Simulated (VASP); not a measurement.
A convergence study with VASP on TiC (rock salt): one setting is varied, all else stays as given below, so the limit is that of these other settings. The cell's lengths are 1 % over those of the tabulated start and one atom is moved, so it is off equilibrium.

```
CELL_PARAMETERS angstrom
      0.00000     2.18665     2.18665
      2.18665     0.00000     2.18665
      2.18665     2.18665     0.00000
ATOMIC_POSITIONS crystal
  Ti 0.00000 0.00000 0.00000
  C  0.48614 0.51386 0.51386
```

Computed with PBE GGA, VASP's PBE PAW potentials (set 64) (plane waves; VASP). The tightest run used: 1000 eV cut-off, 16×16×16 Γ-centred mesh, first-order Methfessel-Paxton smearing of 0.10 eV, potentials Ti_sv C.

Task: The settings run are ENCUT = 250; ENCUT = 300; ENCUT = 350; ENCUT = 400; ENCUT = 450; ENCUT = 500; ENCUT = 550; ENCUT = 600; ENCUT = 650; ENCUT = 700; ENCUT = 750; ENCUT = 800; ENCUT = 850; ENCUT = 1000. From which on does the energy per atom stay within 0.01 eV/atom of the tightest run?

Result: From ENCUT = 300 on: it is off by 0.0000 there and by no more than 0.01 in any finer run, while ENCUT = 250 is off by 0.0137. The exact match at 300 is chance, not convergence: at 350 the energy is off by 0.0068 again, and the pressure at 300 is still -13.77 GPa against -5.94 GPa in the tightest run.
| setting | E (eV/atom) | pressure (GPa) | largest force (eV/Å) | plane waves | difference judged (eV/atom) |
|---|---|---|---|---|---|
| ENCUT = 250 | -9.3300 | -27.52 | 0.421 | 200 | 0.0137 |
| ENCUT = 300 | -9.3437 | -13.77 | 0.477 | 262 | 0.0000 |
| ENCUT = 350 | -9.3369 | -9.71 | 0.476 | 331 | 0.0068 |
| ENCUT = 400 | -9.3405 | -7.53 | 0.488 | 392 | 0.0032 |
| ENCUT = 450 | -9.3418 | -6.35 | 0.488 | 469 | 0.0019 |
| ENCUT = 500 | -9.3413 | -5.99 | 0.486 | 544 | 0.0024 |
| ENCUT = 550 | -9.3411 | -5.98 | 0.486 | 622 | 0.0026 |
| ENCUT = 600 | -9.3415 | -6.07 | 0.487 | 725 | 0.0022 |
| ENCUT = 650 | -9.3422 | -6.13 | 0.487 | 817 | 0.0015 |
| ENCUT = 700 | -9.3428 | -6.12 | 0.488 | 903 | 0.0009 |
| ENCUT = 750 | -9.3432 | -6.07 | 0.488 | 992 | 0.0005 |
| ENCUT = 800 | -9.3435 | -6.03 | 0.487 | 1090 | 0.0002 |
| ENCUT = 850 | -9.3436 | -6.00 | 0.487 | 1243 | 0.0001 |
| ENCUT = 1000 | -9.3437 | -5.94 | 0.487 | 1524 | 0.0000 |

Left out are rungs that failed or repeat a setting and relaxations that didn't move; long series are thinned to 24 rows.

The compound is TiC in the rock salt structure. The cell was not relaxed at this level, it is distorted from the ideal structure.
